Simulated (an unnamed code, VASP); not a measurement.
# CoCl2 (2H CoCl2 monolayer): VASP beside the unnamed code

Wanted: the spread between two codes on one cell, functional and k mesh. Of the first pair: The structure shown is the start of the unnamed-code relaxation below; VASP solves that cell, so the two are compared at the walk's first step.

Method: plane waves, with VASP 6.6.1 beside it; PBE, in the unnamed code.

### 1. Set-up

The cell holds 3 atoms: 1 Co and 2 Cl. Its edges and angles: a = 2.905 Å, b = 2.905 Å, c = 15.950 Å, α = 90.0°, β = 90.0°, γ = 120.0°. As first built, before any earlier steps moved the atoms or strained the cell (in the runner's words): own sheet built from covalent radii; start for a relaxation. Vacuum lies along c.

### 2. The unnamed code: relaxation, PBE

The unnamed code runs on its PAW soft_1 files.

The two programs are compared at the cell with which this relaxation starts, whose forces are those of its first step.

input.yaml reads:

```yaml
crystal:
  lattice:
    - [2.90472, 0.0, 0.0]
    - [-1.45236, 2.515561, 0.0]
    - [0.0, 0.0, 15.95]
  atoms:
    - { symbol: Co, position: [0.0, 0.0, 0.5], spin: 3.0 }
    - { symbol: Cl, position: [0.33333333, 0.66666667, 0.59257106] }
    - { symbol: Cl, position: [0.33333333, 0.66666667, 0.40742894] }
magnetization:
  spin_polarized: true
kpoints:
  mp_grid: { grid: [7, 7, 1] }
scf:
  occupations: { method: fermi_dirac, width: 0.05 }
  max_iter: 100
  lower_state_search: "off"
hamiltonian:
  xc: pbe
  pseudopotentials: { kind: paw, paw: { folder: soft_1 } }
relax:
  adjacent_minimum: "off"
  f_tol: 0.05
  max_steps: 40
  cell: { fix: [c, alpha, beta] }
```

On the command line:

```bash
$ dft run input.yaml --threads 4 --pin off --max-ram 10240MiB --backend cpu --events-out ev --progress --plain --runs-dir out
```

Numbers of over 12 decimals in the logs are rounded to 6 here.

What it wrote:

```text
Engine: dft, aarch64-unknown-linux-gnu
Pseudopotentials: kind: paw
Pseudopotential: Co, paw, valence charge 17, recommended cutoff 420 eV (normal), soft_1/Co.paw
Pseudopotential: Cl, paw, valence charge 7, recommended cutoff 420 eV (normal), soft_1/Cl.paw
Functional definition: PBE
  parameter kappa = 0.804
  parameter beta = 0.066725
  exchange = pbe_x(kappa = kappa, mu = beta*pi^2/3)
  correlation = pbe_c(beta = beta)
Crystal: 3 atoms, lattice volume = 116.547 Å³
Basis set: ecut = 420 eV, 2261 PW (Γ), exchange–correlation on 40×40×216 points (8 copies of the dense FFT grid, shifted against one another)
Bands: 21, of which v1, the nominal top of the filled ones, is band 16 counted from 1 (15 counted from 0)
Symmetry: 12 space group operations
Space group: P-6m2 (ITA 187), of the structure as read, at distance tolerance 4.9e-5 Å
Magnetic group: BNS 187.209 (UNI 1439), of the structure as read, at distance tolerance 4.9e-5 Å
k-points: 8 of 49 (time reversal used)
Non-local potential: Co, projectors of the file, l = 0: 3, l = 1: 2, l = 2: 3, l = 3: 1
Non-local potential: Cl, projectors of the file, l = 0: 2, l = 1: 2, l = 2: 1
PAW form: soft (Blöchl's): semilocal exchange-correlation on the pseudo side does not see the compensation charge
PAW one-centre angular grid: Co, 590 points (default); XC on 64 Gauss nodes
PAW one-centre angular grid: Cl, 110 points (default); XC on 64 Gauss nodes
Initial density: superposition of atomic densities (neutral atoms: chi_scale 0, normalization atom)
Starting moments: Σ|m| = 3 μB on 1 of 3 sites
Initial wavefunctions: pseudopotential atomic-orbital guess
Functional: x = pbe(κ = 0.804, μ = 0.219515), c = pbe(β = 0.066725)
SCF iter   1: F=—  HF=-7284.892281 eV  |F-HF|=—  |Δ(HF+E_count)|=         —  Δρ=6.00e-2 (↑1.34e-2 ↓6.00e-2)  dr2=4.09e0  dr2_m=1.08e0  M=2.741 μB ∫|m|=2.765 μB  β_m=0.30  ethr=3.10e-3  ⟨swp⟩=11.0  Hψ=2441  notcnv=0
preconditioner: auto → LDOS  [metal: Δε(μ)=0.016 eV  Ē_g=11.763 eV  σ=0.050 eV  W_gap=0.08  n_scr=10 (ndim 8)  ℏωp=16.5 eV  f_vac=0.608  D(μ)=5.36/eV (n_scr^D=56)]
spin=Collinear: LDOS preconditioning applied to the charge; magnetization (m = ρ↑ − ρ↓) channel mixes plain (no charge-response kernel on spin).
SCF iter   2: F=—  HF=-7284.889127 eV  |F-HF|=—  |Δ(HF+E_count)|=   3.15e-3  Δρ=5.53e-2 (↑8.89e-3 ↓5.53e-2)  dr2=3.35e0  dr2_m=9.44e-1  M=2.796 μB ∫|m|=2.826 μB  β_m=0.30  ethr=3.10e-3  ⟨swp⟩=2.1  Hψ=542  notcnv=0
Mixer restart at iter 2: flushing history
spin-set hold released at iteration 2 (the charge has settled, or the pull on large starting moments outlasts its swing): the magnetisation degrees of freedom join the quasi-Newton model from the next iteration; the mixer history was flushed
SCF iter   3: F=—  HF=-7284.968029 eV  |F-HF|=—  |Δ(HF+E_count)|=   7.89e-2  Δρ=5.45e-2 (↑5.39e-3 ↓5.45e-2)  dr2=3.90e0  dr2_m=7.68e-1  M=2.603 μB ∫|m|=2.641 μB  β_m=0.65  ethr=3.10e-3  ⟨swp⟩=2.0  Hψ=407  notcnv=0
SCF iter   4: F=—  HF=-7285.042739 eV  |F-HF|=—  |Δ(HF+E_count)|=   7.47e-2  Δρ=5.13e-2 (↑9.94e-3 ↓5.13e-2)  dr2=4.48e0  dr2_m=5.24e-1  M=2.383 μB ∫|m|=2.433 μB  β_m=0.82  ethr=3.10e-3  ⟨swp⟩=2.2  Hψ=446  notcnv=0
SCF iter   5: F=—  HF=-7284.983557 eV  |F-HF|=—  |Δ(HF+E_count)|=   5.92e-2  Δρ=2.50e-2 (↑1.72e-2 ↓2.50e-2)  dr2=1.85e0  dr2_m=6.71e-2  M=2.875 μB ∫|m|=2.917 μB  β_m=0.72  ethr=3.10e-3  ⟨swp⟩=2.3  Hψ=529  notcnv=0  defer=6
SCF iter   6: F=—  HF=-7284.840081 eV  |F-HF|=—  |Δ(HF+E_count)|=   1.43e-1  Δρ=1.17e-2 (↑9.43e-3 ↓1.17e-2)  dr2=5.50e-1  dr2_m=5.14e-3  M=2.979 μB ∫|m|=3.025 μB  β_m=0.73  ethr=3.10e-3  ⟨swp⟩=2.0  Hψ=437  notcnv=0  defer=6
SCF iter   7: F=—  HF=-7284.827943 eV  |F-HF|=—  |Δ(HF+E_count)|=   1.21e-2  Δρ=1.83e-2 (↑4.77e-3 ↓1.83e-2)  dr2=2.94e-1  dr2_m=1.17e-1  M=3.000 μB ∫|m|=3.058 μB  β_m=0.61  ethr=1.77e-3  ⟨swp⟩=2.5  Hψ=498  notcnv=0  defer=6
SCF iter   8: F=—  HF=-7284.811703 eV  |F-HF|=—  |Δ(HF+E_count)|=   1.62e-2  Δρ=9.48e-3 (↑4.50e-3 ↓9.48e-3)  dr2=7.39e-2  dr2_m=4.39e-2  M=3.000 μB ∫|m|=3.063 μB  β_m=0.80  ethr=9.48e-4  ⟨swp⟩=2.0  Hψ=421  notcnv=0  defer=6
SCF iter   9: F=—  HF=-7284.819484 eV  |F-HF|=—  |Δ(HF+E_count)|=   7.78e-3  Δρ=2.63e-3 (↑1.67e-3 ↓2.63e-3)  dr2=1.17e-2  dr2_m=2.07e-3  M=3.000 μB ∫|m|=3.060 μB  β_m=0.73  ethr=2.38e-4  ⟨swp⟩=3.1  Hψ=588  notcnv=0  defer=6
SCF iter  10: F=—  HF=-7284.820511 eV  |F-HF|=—  |Δ(HF+E_count)|=   1.03e-3  Δρ=5.03e-3 (↑9.74e-4 ↓5.03e-3)  dr2=2.53e-2  dr2_m=7.42e-3  M=3.000 μB ∫|m|=3.056 μB  β_m=0.63  ethr=3.76e-5  ⟨swp⟩=2.6  Hψ=770  notcnv=0  defer=6  recentre
SCF iter  11: F=—  HF=-7284.818483 eV  |F-HF|=—  |Δ(HF+E_count)|=   2.03e-3  Δρ=1.07e-3 (↑9.42e-4 ↓1.07e-3)  dr2=2.02e-3  dr2_m=8.97e-4  M=3.000 μB ∫|m|=3.057 μB  β_m=0.69  ethr=3.76e-5  ⟨swp⟩=2.4  Hψ=644  notcnv=0  defer=6
[...]
SCF 8 converged in 7 iterations: F = -7286.393816 eV  dr2 = 1.42e-8
relax step   8: F+E_penalty+E_count = -7286.39381615 eV  Δ(F+E_penalty+E_count) = -4.176e-3 eV  max|allowed force component| = 6.538e-3 eV/Å  Δτ_max = 0.0065 Å  P = +0.076 GPa  Ω = 156.889 Å³  energy of the carried Pulay correction = -2.557e-4 eV  fix = [c, alpha, beta]  reactions: c +0.022 GPa  (7 SCF iters, dr2 threshold 3.00e-7 eV, accepted)
[...]
relax step   9: F+E_penalty+E_count = -7286.39394281 eV  Δ(F+E_penalty+E_count) = -1.267e-4 eV  max|allowed force component| = 5.602e-5 eV/Å  Δτ_max = 0.0007 Å  P = +0.000 GPa  Ω = 157.520 Å³  energy of the carried Pulay correction = -3.254e-4 eV  fix = [c, alpha, beta]  reactions: c +0.002 GPa  (6 SCF iters, dr2 threshold 2.67e-8 eV, accepted)
[...]
relax step  10: F+E_penalty+E_count = -7286.39425322 eV  Δ(F+E_penalty+E_count) = -3.104e-4 eV  max|allowed force component| = 8.749e-5 eV/Å  Δτ_max = 0.0000 Å  P = -0.003 GPa  Ω = 157.520 Å³  fix = [c, alpha, beta]  reactions: c -0.000 GPa  stress off target by 3.64e-3 GPa on what of the cell is left free  SCF on the basis re-selected at this cell (its energy is not comparable with the rows above)  (11 SCF iters)
basis re-selected at this cell: Δ(F+E_penalty+E_count) = -3.104e-4 eV, ΔP = -0.003 GPa vs the last step (what re-selecting the basis moved, of the pressure what is left beyond the Pulay correction that the steps carried, after the strain that the cell walked since its last selection, with what the two solves' SCF thresholds leave and, on support functions, any second-order correction that the steps lacked; it is no m [...]
SCF converged after 11 iterations
an eigenvalue changed by more than its tolerance at an iteration that met the thresholds in force, so the SCF went on 1 time: the last check found none over its tolerance
Magnetization: 3.0000 μB (17.0000 up, 14.0000 down)
Absolute magnetization: 3.0494 μB (∫|ρ↑−ρ↓|, with the PAW one-centre terms)
Spin contamination: 0.0096 ħ² per cell (⟨S²⟩ above its minimum at these occupations)
Per-site moments (μB) at R_I (Å): [(2.447549, 1.013327), (0.214832, 1.013327), (0.214832, 1.013327)]
Free energy (F): -7286.394253 eV
Harris-Foulkes:  -7286.394253 eV  (|F-HF|=3.64e-12)
Internal energy: -7286.363328 eV  (E = F + TS)
E sigma→0 (E₀):  -7286.378791 eV
Entropy (-TS):   -0.030925 eV (-10.308 meV/atom)
Fermi energy:    -1.239326 eV
--- Per-component energies (eV) ---
  E_band       = -702.953575
  E_kinetic    = 592.560851
  E_local      = -17627.987558  (includes V_loc(G=0)·N_el)
  E_nonlocal   = 503.681467
  E_hartree    = 8372.086872
  E_xc         = -303.524365
  E_vxc        = -346.795563  (∫ρ·V_xc dr)
  E_paw        = -2895.125463  (= ΣΔE_a)
  E_vpaw       = -568.586779  (= ΣTr[D̂ρ^β])
  E_aug_tail   = 0.000226  (compensation charges beyond the density's cutoff)
  E_ewald      = 4071.944642
  E_smearing   = -0.030925  (= −TS)
  E_closure    = 0.000000  (closes the sum)
  Σ components = -7286.394253   (vs F -7286.394253, Δ=0.00e0)
--- Forces (eV/Å), atoms counted from 1 ---
  atom   1  Co     0.00000000     0.00000000     0.00000000
  atom   2  Cl     0.00000000     0.00000000    -0.00008749
  atom   3  Cl     0.00000000     0.00000000     0.00008749
  max |Σ_I F_I| component: 7.40e-17 eV/Å
--- Stress (GPa, compression-positive) ---
       -0.003645      -0.000000       0.000000
        0.000000      -0.003645       0.000000
        0.000000       0.000000      -0.000228
  P = ⅓ Tr σ = -0.0025 GPa (-0.025 kbar)
--- Relaxed structure (8 steps of the walk, 8 accepted, 2 SCFs on fresh bases) ---
  F+E_penalty+E_count = -7286.39425322 eV   max|allowed force component| = 8.749e-5 eV/Å   (the final SCF, on the basis selected at the relaxed cell)
  cell:  # Å, volume = 157.5201 Å³
    - [3.376933, 0, 0]
    - [-1.688466, 2.924509, 0]
    - [0, 0, 15.95]
  atoms:
    - { symbol: Co, position: [3.7007434429898756e-17, 3.2895496857430816e-17, 0.5] }
    - { symbol: Cl, position: [0.333333, 0.666667, 0.593697] }
    - { symbol: Cl, position: [0.333333, 0.666667, 0.406303] }
```

Run time: 12 s. Hardware: 4 threads of Arm Neoverse V2, shared host; peak memory 0.42 GiB.

### 3. VASP: single point, PBE, start cell, pair 1

The same cell, functional, mesh and smearing now go to VASP, with its own data sets.

Lines of VASP's logs that name or quote its potential files are left out.

INCAR reads:

```
SYSTEM = CoCl2
PREC = Accurate
ENCUT = 520
EDIFF = 1E-06
NELM = 200
ISMEAR = -1
SIGMA = 0.05
LREAL = .FALSE.
ALGO = Normal
GGA = PE
NBANDS = 21
ISPIN = 2
MAGMOM = 2.45 0.21 0.21
LASPH = .TRUE.
LMAXMIX = 4
LORBIT = 11
LWAVE = .FALSE.
LCHARG = .FALSE.
ISIF = 2
GGA_COMPAT = .FALSE.
```

POSCAR reads:

```
CoCl2
1.0
    2.9047200000      0.0000000000      0.0000000000
   -1.4523600000      2.5155610000      0.0000000000
    0.0000000000      0.0000000000     15.9500000000
Co Cl
1 2
Direct
    0.0000000000      0.0000000000      0.5000000000
    0.3333333996      0.6666667992      0.5925710345
    0.3333333996      0.6666667992      0.4074289655
```

KPOINTS reads:

```
Automatic mesh
0
Gamma
7 7 1
0 0 0
```

The projector-augmented-wave data sets are Co and Cl (PBE family, release 64).

On the command line:

```bash
$ mpirun -np 1 vasp_std
```

What it wrote:

```text
[banner, memory and clock lines left out]
running    1 mpi-ranks, on    1 nodes
 distrk:  each k-point on    1 cores,    1 groups
 distr:  one band on    1 cores,    1 groups

 POSCAR found type information on POSCAR CoCl
 POSCAR found :  2 types and       3 ions
 LDA part: xc-table for (Slater+PW92), standard interpolation
 POSCAR, INCAR and KPOINTS ok, starting setup
 FFT: planning ... GRIDC
 FFT: planning ... GRID_SOFT
 FFT: planning ... GRID
 WAVECAR not read
 entering main loop
       N       E                     dE             d eps       ncg     rms          rms(c)
DAV:   1     0.197704590889E+03    0.19770E+03   -0.94359E+03   672   0.920E+02
DAV:   2     0.130394702430E+02   -0.18467E+03   -0.17253E+03   819   0.227E+02
DAV:   3    -0.107946502489E+02   -0.23834E+02   -0.23103E+02   854   0.900E+01
DAV:   4    -0.114204036111E+02   -0.62575E+00   -0.62426E+00   865   0.173E+01
DAV:   5    -0.114404774850E+02   -0.20074E-01   -0.20069E-01   957   0.293E+00    0.216E+01
DAV:   6    -0.124109431805E+02   -0.97047E+00   -0.17774E+01   906   0.707E+01    0.238E+01
DAV:   7    -0.104004391878E+02    0.20105E+01   -0.71948E+00   879   0.706E+01    0.109E+01
DAV:   8    -0.104683257972E+02   -0.67887E-01   -0.90004E-01   845   0.731E+00    0.395E+00
DAV:   9    -0.103836716075E+02    0.84654E-01   -0.35341E-01   909   0.117E+01    0.123E+00
DAV:  10    -0.103863065701E+02   -0.26350E-02   -0.68094E-02   825   0.238E+00    0.789E-01
DAV:  11    -0.103668105215E+02    0.19496E-01   -0.10498E-02   790   0.574E-01    0.402E-01
DAV:  12    -0.103713978796E+02   -0.45874E-02   -0.39568E-03   863   0.620E-01    0.177E-01
DAV:  13    -0.103817858773E+02   -0.10388E-01   -0.12957E-03   864   0.349E-01    0.106E-01
DAV:  14    -0.103876182563E+02   -0.58324E-02   -0.31838E-04   850   0.115E-01    0.649E-02
[...]
DAV:  18    -0.103991553999E+02   -0.19964E-04   -0.43589E-06   782   0.144E-02    0.372E-03
DAV:  19    -0.103991525242E+02    0.28757E-05   -0.73356E-07   618   0.536E-03    0.228E-03
DAV:  20    -0.103991641985E+02   -0.11674E-04   -0.22293E-07   697   0.800E-03    0.199E-03
DAV:  21    -0.103992004641E+02   -0.36266E-04   -0.14273E-06   686   0.463E-03    0.234E-03
DAV:  22    -0.103992055868E+02   -0.51228E-05   -0.46411E-07   677   0.329E-03    0.155E-03
DAV:  23    -0.103992100397E+02   -0.44529E-05   -0.59924E-08   622   0.212E-03    0.742E-04
DAV:  24    -0.103992146906E+02   -0.46509E-05   -0.12407E-07   593   0.131E-03    0.328E-04
DAV:  25    -0.103992148463E+02   -0.15564E-06   -0.76770E-09   666   0.479E-04
   1 F= -.10399215E+02 E0= -.10386278E+02  d E =-.258741E-01  mag=     2.9999
```

[end of part 1 of 2]

[Lines on the potential files, build, host, timing and source positions are cut from VASP's logs without a mark.]

[Logs are printed without paths, hosts, clocks, repeated set-up lines and the standing remarks that a program may print on its own settings, such as how far it seeks lower states.]

[Hosts, paths, dates, database ids (printed as entryN), source tags and the programs' standing remarks are cut or masked in the printed files.]

[VASP runs that did not converge can be left out without a line of their own.]
